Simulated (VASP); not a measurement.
Cost and result of VASP (PAW) for the bulk modulus of Ni₃Si (L1_2). Static lattice, no magnetic moments set, third-order Birch-Murnaghan fit over five volumes. The cost counts the five points of the equation of state, with the same mesh and cut-off at every level. With PBE it took about 80 core-seconds. The timings are rough (shared machines, no repeats); factors under 2 mean little.

```
level   k-mesh  cut-off (eV)  bulk modulus (GPa)         cost over PBE
------  ------  ------------  ------------------  --------------------
LDA      9×9×9           520                 258  within a factor of 2
PBEsol   9×9×9           520                 238  within a factor of 2
PBE      9×9×9           520                 211             reference
r2SCAN   9×9×9           520                 236         about 4 times
SCAN     9×9×9           520                 ___                   ___
```

Q: Some entries are withheld; supply them.

A: 
- SCAN, bulk modulus (GPa): 253
- SCAN, cost over PBE: about 5 times

The compound is Ni3Si in the L1_2 structure.
